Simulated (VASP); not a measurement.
# H4C2O3 in VASP: notebook

Runs on H4C2O3. Level: PBE+D3(BJ). Tasks: single point.

Program: VASP 6.6.1. These are calculated values, not measurements. Logs are shortened: lines on timing, memory, paths and dates and some standing lists are left out, and cuts for length are marked.

### Step 1. The cell of the first run

The cell holds a disordered packing, 27 atoms: a = 6.944 Å, b = 6.944 Å, c = 6.944 Å, α = 90.00°, β = 90.00°, γ = 90.00°.

### Step 2. Single point, PBE+D3(BJ)

File INCAR:

```
PREC = Accurate ; ENCUT = 520
EDIFF = 1E-7 ; ISMEAR = -1
SIGMA = 0.05 ; LREAL = Auto
LASPH = True ; NELM = 100
ALGO = Normal ; ISIF = 2
LWAVE = False ; LCHARG = False
GGA = PE ; IVDW = 12
NBANDS = 64
```

File KPOINTS:

```
regular mesh
0
Gamma
  1 1 1
```

File POSCAR:

```
H4C2O3
1.0
    6.9437670000      0.0000000000      0.0000000000
    0.0000000000      6.9437670000      0.0000000000
    0.0000000000      0.0000000000      6.9437670000
O C H
9 6 12
Direct
    0.4153509183      0.6260578732      0.5243983561
    0.1453677809      0.5545116937      0.3585805803
    0.3727371613      0.7114438028      0.9897797550
    0.1885575942      0.9528113487      0.8835693940
    0.7989611403      0.9384387466      0.5962181623
    0.8177837764      0.7387344650      0.8578628862
    0.7495355187      0.4387964055      0.3241324198
    0.8488764096      0.2013316403      0.8626729555
    0.3762223012      0.0244391841      0.4550699930
    0.2853350350      0.5040347696      0.4494678465
    0.2667428213      0.8622121105      1.0146509812
    0.8202176139      0.7639801278      0.6826697958
    0.6685708204      0.4894461465      0.1728744642
    1.0046852091      0.2632720827      0.8013805763
    0.5038187485      0.0392006241      0.3336661498
    0.3835238135      0.7690206195      0.5090320571
    0.3220154132      0.3516391031      0.4788611139
    0.3891835656      0.6767796212      0.8591302099
    0.2261308595      0.8874001677      1.1693796753
    0.8237459581      1.0354754127      0.7034798259
    0.8220033881      0.6654745184      0.5608339105
    0.7097156342      0.6461190302      0.1253930323
    0.6343098782      0.4059035967      0.0400791098
    1.1016066639      0.3566651934      0.8801418596
    1.0699379746      0.2273981831      0.6509002966
    0.5078943461      0.1827682294      0.2656051103
    0.6316168155     -0.0659728358      0.3621521287
```

Potentials or basis: VASP PAW PBE potentials, release 64 (O, C, H).

Launch:

```
> cat potpaw_PBE.64/O/POTCAR potpaw_PBE.64/C/POTCAR potpaw_PBE.64/H/POTCAR > POTCAR
> mpirun -np 1 vasp_gam > vasp.out
```

OUTCAR:

```text
PREC = Accurate
   ENCUT = 520
   EDIFF = 1E-7
   ISMEAR = -1
   LREAL = Auto
   LASPH = True
   NELM = 100
   ISIF = 2
   GGA = PE
   IVDW = 12
 IVDW          = 12

 ion  position               nearest neighbor table
   1  0.415  0.626  0.524-  16 1.02  10 1.34
   2  0.145  0.555  0.359-  10 1.21
   3  0.373  0.711  0.990-  18 0.95  11 1.29
   4  0.189  0.953  0.884-  11 1.23
   5  0.799  0.938  0.596-  20 1.02  12 1.36
   6  0.818  0.739  0.858-  12 1.23
   7  0.750  0.439  0.324-  13 1.24
   8  0.849  0.201  0.863-  14 1.24
   9  0.376  0.024  0.455-  15 1.23
  10  0.285  0.504  0.449-  17 1.11   2 1.21   1 1.34
  11  0.267  0.862  0.015-  19 1.12   4 1.23   3 1.29
  12  0.820  0.764  0.683-  21 1.09   6 1.23   5 1.36
  13  0.669  0.489  0.173-  23 1.12  22 1.17   7 1.24
  14  0.005  0.263  0.801-  24 1.08  25 1.17   8 1.24
  15  0.504  0.039  0.334-  26 1.10  27 1.17   9 1.23
  16  0.384  0.769  0.509-   1 1.02
  17  0.322  0.352  0.479-  10 1.11
  18  0.389  0.677  0.859-   3 0.95
  19  0.226  0.887  0.169-  11 1.12
  20  0.824  0.035  0.703-   5 1.02
  21  0.822  0.665  0.561-  12 1.09
  22  0.710  0.646  0.125-  13 1.17
  23  0.634  0.406  0.040-  13 1.12
  24  0.102  0.357  0.880-  14 1.08
  25  0.070  0.227  0.651-  14 1.17
  26  0.508  0.183  0.266-  15 1.10
  27  0.632  0.934  0.362-  15 1.17

  LATTYP: Found a simple cubic cell.
 ALAT       =     6.9437670000

  Lattice vectors:

 A1 = (   6.9437670000,   0.0000000000,   0.0000000000)
 A2 = (   0.0000000000,   6.9437670000,   0.0000000000)
 A3 = (   0.0000000000,   0.0000000000,   6.9437670000)

Analysis of symmetry for initial positions (statically):
=====================================================================
 Subroutine PRICEL returns:
 Original cell was already a primitive cell.

 Routine SETGRP: Setting up the symmetry group for a
 simple cubic supercell.

 Subroutine GETGRP returns: Found  1 space group operations
 (whereof  1 operations were pure point group operations)
 out of a pool of 48 trial point group operations.

The static configuration has the point symmetry C_1 .

Analysis of symmetry for dynamics (positions and initial velocities):
=====================================================================
 Subroutine PRICEL returns:
 Original cell was already a primitive cell.

 Routine SETGRP: Setting up the symmetry group for a
 simple cubic supercell.

 Subroutine GETGRP returns: Found  1 space group operations
 (whereof  1 operations were pure point group operations)
 out of a pool of 48 trial point group operations.

The dynamic configuration has the point symmetry C_1 .

 Subroutine INISYM returns: Found  1 space group operations
 (whereof  1 operations are pure point group operations),
 and found     1 'primitive' translations

----------------------------------------------------------------------------------------

                                     Primitive cell

  volume of cell :     334.8000

  direct lattice vectors                    reciprocal lattice vectors
     6.943767000  0.000000000  0.000000000     0.144014049  0.000000000  0.000000000
     0.000000000  6.943767000  0.000000000     0.000000000  0.144014049  0.000000000
     0.000000000  0.000000000  6.943767000     0.000000000  0.000000000  0.144014049

  length of vectors
     6.943767000  6.943767000  6.943767000     0.144014049  0.144014049  0.144014049

  position of ions in fractional coordinates (direct lattice)
     0.415350918  0.626057873  0.524398356
     0.145367781  0.554511694  0.358580580
     0.372737161  0.711443803  0.989779755
     0.188557594  0.952811349  0.883569394
     0.798961140  0.938438747  0.596218162
     0.817783776  0.738734465  0.857862886
[... 19 lines left out ...]
     0.507894346  0.182768229  0.265605110
     0.631616816  0.934027164  0.362152129

  ion indices of the primitive-cell ions
   primitive index   ion index
                 1           1
                 2           2
                 3           3
                 4           4
                 5           5
                 6           6
[... 19 lines left out ...]
                26          26
                27          27

----------------------------------------------------------------------------------------

 KPOINTS: regular mesh

Automatic generation of k-mesh.
 Grid dimensions read from file:
 generate k-points for:    1    1    1

 Generating k-lattice:

  Cartesian coordinates                     Fractional coordinates (reciprocal lattice)
     0.144014049  0.000000000  0.000000000     1.000000000  0.000000000  0.000000000
     0.000000000  0.144014049  0.000000000     0.000000000  1.000000000  0.000000000
     0.000000000  0.000000000  0.144014049     0.000000000  0.000000000  1.000000000

  Length of vectors
     0.144014049  0.144014049  0.144014049

  Shift w.r.t. Gamma in fractional coordinates (k-lattice)
     0.000000000  0.000000000  0.000000000

 Subroutine IBZKPT returns following result:
 ===========================================

 Found      1 irreducible k-points:

 Following reciprocal coordinates:
            Coordinates               Weight
  0.000000  0.000000  0.000000      1.000000
   k-points           NKPTS =      1   k-points in BZ     NKDIM =      1   number of bands    NBANDS=     64
   number of dos      NEDOS =    301   number of ions     NIONS =     27
   total plane-waves  NPLWV = 157464
   dimension x,y,z NGX =    54 NGY =   54 NGZ =   54
   dimension x,y,z NGXF=   108 NGYF=  108 NGZF=  108
   ions per type =               9   6  12
   NGX,Y,Z   is equivalent  to a cutoff of  12.93, 12.93, 12.93 a.u.
   NGXF,Y,Z  is equivalent  to a cutoff of  25.86, 25.86, 25.86 a.u.
 SYSTEM =  unknown system
   PREC   = accura    normal or accurate (medium, high low for compatibility)
   ISTART =      0    job   : 0-new  1-cont  2-samecut
   ICHARG =      2    charge: 1-file 2-atom 10-const
   ISPIN  =      1    spin polarized calculation?
   LNONCOLLINEAR =      F non collinear calculations
   LSORBIT =      F    spin-orbit coupling
   LASPH  =      T    aspherical Exc in radial PAW
   ENCUT  =  520.0 eV  38.22 Ry    6.18 a.u.  12.91 12.91 12.91*2*pi/ulx,y,z
   NELM   =    100;   NELMIN=  2; NELMDL= -5     # of ELM steps
   EDIFF  = 0.1E-06   stopping-criterion for ELM
   LREAL  =      T    real-space projection
   EDIFFG = 0.1E-05   stopping-criterion for IOM
   NSW    =      0    number of steps for IOM
   IBRION =     -1    ionic relax: 0-MD 1-quasi-New 2-CG
   NFREE  =      0    steps in history (QN), initial steepest desc. (CG)
   ISIF   =      2    stress and relaxation
   ISYM   =      2    0-nonsym 1-usesym 2-fastsym
   POTIM  = 0.5000    time-step for ionic-motion
   TEBEG  =    0.0;   TEEND  =   0.0 temperature during run
   PSTRESS=    0.0 pullay stress
   NELECT =      90.0000    total number of electrons
   NUPDOWN=      -1.0000    fix difference up-down
   EMIN   =  10.00;   EMAX   =-10.00  energy-range for DOS
   EFERMI =   0.00;   METHOD = LEGACY
   ISMEAR =    -1;   SIGMA  =   0.05  broadening in eV -4-tet -1-fermi 0-gaus
   EFERMI_NEDOS =   21; number of points for ismear=-14 and -15
   IALGO  =     38    algorithm
   IMIX   =      4    mixing-type and parameters
     AMIX     =   0.40;   BMIX     =  1.00
     AMIX_MAG =   1.60;   BMIX_MAG =  1.00
  volume/ion in A,a.u.               =      12.40        83.68
  Fermi-wavevector in a.u.,A,eV,Ry     =   1.056559  1.996607 15.188421  1.116317
  Thomas-Fermi vector in A             =   2.191800
   LORBIT       =      0    0 simple, 1 ext, 2 COOP (PROOUT), +10 PAW based schemes
   GGA     = PE    functional components
   LHFCALC =     F    Hartree Fock is set to
   AEXX    =    0.0000 exact exchange contribution
   IVDW    =    12    specifies the selected vdW correction
   LEPSILON=     F    determine dielectric tensor
   LRPA    =     F    only Hartree local field effects (RPA)
 non-spin polarized calculation
  energy-cutoff  :      520.00
  volume of cell :      334.80
 maximum number of plane-waves:      4523
 NGX is ok and might be reduce to    50
   NGX = 25   NGY = 25   NGZ = 25

 number of electron      89.9999999 magnetization

 Free energy of the ion-electron system (eV)
  ---------------------------------------------------
  ext. energy  EPLUGINS =         0.00000000
  ---------------------------------------------------
  free energy    TOTEN  =      -155.43377193 eV

  energy without entropy =     -155.43377193  energy(sigma->0) =     -155.43377193

 E-fermi :  -0.7827     XC(G=0):  -6.9400

 val. band max:       -1.9857700438   @ k =   0.0000   0.0000   0.0000
 cond. band min:       0.4427957129   @ k =   0.0000   0.0000   0.0000
 fundamental gap:      2.4285657567
 Fermi energy:        -0.7826655510

 k-point     1 :       0.0000    0.0000    0.0000
  band No.  band energies     occupation
      1     -25.0135      2.00000
      2     -24.1068      2.00000
      3     -23.6206      2.00000
      4     -23.4242      2.00000
      5     -23.0571      2.00000
      6     -22.2740      2.00000
[... 49 lines left out ...]
     56       5.4050      0.00000
     57       5.5394      0.00000
 [bands above 57 left out]

------------------------ aborting loop because EDIFF is reached ----------------------------------------

 Edisp (eV)   -1.24718

 E8    (eV) :    -0.2913

  FORCE on cell =-STRESS in cart. coord.  units (eV):
  Direction    XX          YY          ZZ          XY          YZ          ZX
  --------------------------------------------------------------------------------------
  -------------------------------------------------------------------------------------
  Total       1.19430     0.75859    -1.76483    -0.39681     1.88676     0.39904
  in kB       5.71529     3.63020    -8.44555    -1.89890     9.02905     1.90962
  external pressure =        0.30 kB  Pullay stress =        0.00 kB

 VOLUME and BASIS-vectors are now :
 -----------------------------------------------------------------------------
  energy-cutoff  :      520.00
  volume of cell :      334.80
      direct lattice vectors                 reciprocal lattice vectors
     6.943767000  0.000000000  0.000000000     0.144014049  0.000000000  0.000000000
     0.000000000  6.943767000  0.000000000     0.000000000  0.144014049  0.000000000
     0.000000000  0.000000000  6.943767000     0.000000000  0.000000000  0.144014049

 POSITION                                       TOTAL-FORCE (eV/Angst)
 -----------------------------------------------------------------------------------
      2.88410      4.34720      3.64130         0.360651      0.451608      0.765644
      1.00940      3.85040      2.48990        -0.441596     -0.022569     -0.326470
      2.58820      4.94010      6.87280         1.111607     -1.365624      1.989743
      1.30930      6.61610      6.13530         0.786786      0.032985      0.202280
      5.54780      6.51630      4.14000         0.882715     -0.159689      1.079843
      5.67850      5.12960      5.95680         0.340670     -0.261937     -0.988288
[... 19 lines left out ...]
      3.52670      1.26910      1.84430         0.543136     -0.457213     -0.964720
      4.38580      6.48567      2.51470        -0.958700      1.018245     -1.632989
 -----------------------------------------------------------------------------------
    total drift:                                0.012518     -0.006540      0.006811

  FREE ENERGIE OF THE ION-ELECTRON SYSTEM (eV)
  ---------------------------------------------------
  free  energy   TOTEN  =      -156.6809537764 eV

  energy  without entropy=     -156.6809537763  energy(sigma->0) =     -156.68095378
```

Run time: 31 s. Hardware: 1 thread of Intel Xeon 6975P-C (Granite Rapids), shared host; peak memory 0.34 GiB.

What came out:

```yaml
Free_energy: -156.6810 eV
Pressure: 0.0 GPa
Largest_force: 4.878 eV/Å
Dispersion_energy_per_atom: -0.046 eV
```

Forces on the atoms (eV/Å):
```
O    0.361  0.452  0.766
O   -0.442 -0.023 -0.326
O    1.112 -1.366  1.990
O    0.787  0.033  0.202
O    0.883 -0.160  1.080
O    0.341 -0.262 -0.988
O   -1.870 -0.851 -1.000
O    1.198  0.706 -0.651
O   -1.374 -0.786  0.487
C    0.051  0.544 -0.060
C   -2.789  1.531 -0.006
C   -0.800  0.955 -0.097
C    4.065  2.692 -0.162
C   -0.064 -0.978 -1.267
C    1.778  0.141  2.040
H   -0.246 -0.429 -0.176
H    0.162 -0.068  0.116
H    0.271 -0.178 -2.043
H    0.566 -0.103 -0.630
H   -0.764  0.255 -0.164
H    0.232 -1.284  0.151
H   -1.310 -1.134  0.570
H   -0.740 -0.833  0.733
H    0.040  0.593  0.902
H   -1.031 -0.008  1.131
H    0.543 -0.457 -0.965
H   -0.959  1.018 -1.633
```

Stress tensor (GPa, compression positive):
```
 0.57 -0.19  0.19
-0.19  0.36  0.90
 0.19  0.90 -0.84
```

Caveat: the k points lie up to 0.90 Å⁻¹ apart.

### Step 3. Single point, PBE+D3(BJ)

File INCAR:

```
SYSTEM = H4C2O3
ALGO     = Normal         ! electronic algorithm
EDIFF    = 1E-6           ! SCF threshold, eV
ENCUT    = 520            ! plane-wave cutoff, eV
GGA      = PE             ! functional
ISIF     = 2              ! what is computed and relaxed
ISMEAR   = -1             ! smearing method
IVDW     = 12             ! dispersion correction
LASPH    = .TRUE.         ! aspherical terms in the spheres
LCHARG   = .FALSE.        ! write CHGCAR
LREAL    = Auto         
LWAVE    = .FALSE.        ! write WAVECAR
NBANDS   = 64             ! bands
NELM     = 60             ! most SCF steps
PREC     = Accurate       ! precision mode
SIGMA    = 0.05           ! smearing width, eV
```

File KPOINTS:

```
k-points
0
G
  1 1 1
  0 0 0
```

File POSCAR:

```
H4C2O3
1.0
    6.9437670000      0.0000000000      0.0000000000
    0.0000000000      6.9437670000      0.0000000000
    0.0000000000      0.0000000000      6.9437670000
O C H
9 6 12
Direct
    0.4329206323      0.6075376665      0.5135108940
    0.1531013353      0.5574207775      0.3555130810
    0.4037721888      0.7294743617      0.9795691589
    0.2055512519      0.9239509333      0.8030367378
    0.8708385520      0.9596232132      0.5572623621
    0.8085812787      0.7814202291      0.8185614523
    0.7219136241      0.4356280964      0.3072971775
    0.8384785953      0.2272109649      0.8302985973
    0.4032969424     -0.0079927797      0.4859754079
    0.2984691163      0.5023066010      0.4336839067
    0.2261884651      0.8291896891      0.9440120903
    0.8454920794      0.7845741368      0.6497049800
    0.7333483396      0.4560924927      0.1367413394
    1.0023521815      0.2756572909      0.8053985682
    0.4626883362      0.0230854520      0.3291729115
    0.4071709203      0.7428244640      0.4769601284
    0.3244492507      0.3339541779      0.4513256277
    0.4820870286      0.7577875237      0.8684767216
    0.1098827193      0.7943958949      1.0483646701
    0.8402067639      1.0584600549      0.6549038872
    0.8829789364      0.6691756794      0.5404559226
    0.7735282592      0.5977591126      0.0687235041
    0.6781045505      0.3605967769      0.0165472142
    1.0731638893      0.3987604999      0.8725379178
    1.0918281100      0.2132704050      0.6972728204
    0.4874155484      0.1631247131      0.2507140577
    0.4812085429     -0.0967918422      0.2416843768
```

Potentials or basis: VASP PAW PBE potentials, release 64 (O, C, H).

Launch:

```
> cat potpaw_PBE.64/O/POTCAR potpaw_PBE.64/C/POTCAR potpaw_PBE.64/H/POTCAR > POTCAR
> mpirun -np 1 vasp_gam > vasp.out
```

Wall time 29 s (1 thread of Intel Xeon 6975P-C (Granite Rapids), shared host); peak memory 0.34 GiB.

The run converged. Its results:

| Property | Result |
| --- | --- |
| Free energy | -156.7230 eV |
| Pressure | 3.5 GPa |
| Largest force | 3.772 eV/Å |
| Dispersion energy per atom | -0.046 eV |

Forces on the atoms (eV/Å):
```
O    0.624 -0.061  0.076
O   -0.760  0.760 -0.774
O   -2.540  0.549  0.711
O   -0.201  1.241 -1.006
O   -0.412 -1.643 -0.426
O   -0.839 -1.060  1.526
O    0.241 -0.992  1.833
O   -1.535 -0.761  0.039
O   -1.193  0.535  3.539
C    0.011 -3.351  0.513
C    1.536 -2.252  1.159
C    1.401  1.832 -2.843
C   -1.147  1.664 -2.792
C    1.496  1.263 -0.649
C    0.720  1.610 -3.147
H   -0.129  0.894  0.575
H    0.101  1.832  0.157
H    0.777  0.185 -0.658
H    0.582 -0.002  0.215
H   -0.260  0.291  0.345
H   -0.519  0.162  0.881
H    0.562 -0.242  0.461
H    0.061 -0.244  1.185
H   -0.064  0.516  0.987
H    0.666 -0.859 -0.962
H   -0.057  0.031  0.931
H    0.876 -1.897 -1.874
```

Stress tensor (GPa, compression positive):
```
 2.11  0.53 -1.69
 0.53  1.58  0.58
-1.69  0.58  6.75
```

Levels at points of the mesh, in eV from the Fermi level:
```
           k point  band 42  band 43  band 44  band 45  band 46  band 47  band 48  band 49
(0.00, 0.00, 0.00)    -2.58    -2.48    -2.31    -1.19     1.23     1.43     2.09     2.37
```

Caveat: the k points lie up to 0.90 Å⁻¹ apart.

(Part 1 of 2 ends here.)
